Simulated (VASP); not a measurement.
Here is the system:

```yaml
crystal:
  lattice:
    - [0.00000, 2.07000, 2.07000]
    - [2.07000, 0.00000, 2.07000]
    - [2.07000, 2.07000, 0.00000]
  atoms:
    - { symbol: V, position: [0.00000, 0.00000, 0.00000] }
    - { symbol: N, position: [0.50000, 0.50000, 0.50000] }
```

All values below come from PBE GGA, VASP's PBE PAW potentials (set 64) (plane waves; VASP). Numerical set-up: 520 eV cut-off, 10×10×10 Γ-centred mesh, first-order Methfessel-Paxton smearing of 0.10 eV, potentials V_sv N.

Problem. Give the stress tensor in GPa (positive for a compressed cell).

Solution. 
```
-4.60   0.00   0.00
 0.00  -4.60   0.00
 0.00   0.00  -4.60
```
The pressure is its mean diagonal, -4.60 GPa.

The compound is VN in the rock salt structure, which distorts at low temperature. The cell was not relaxed at this level. The run is one of a series of settings (KPOINTS 10×10×10 Γ-centred mesh against the base run), some of them coarse on purpose. The run is not spin-polarised, so no magnetic state was tried. VASP warned that the highest band is occupied, so more bands are needed.
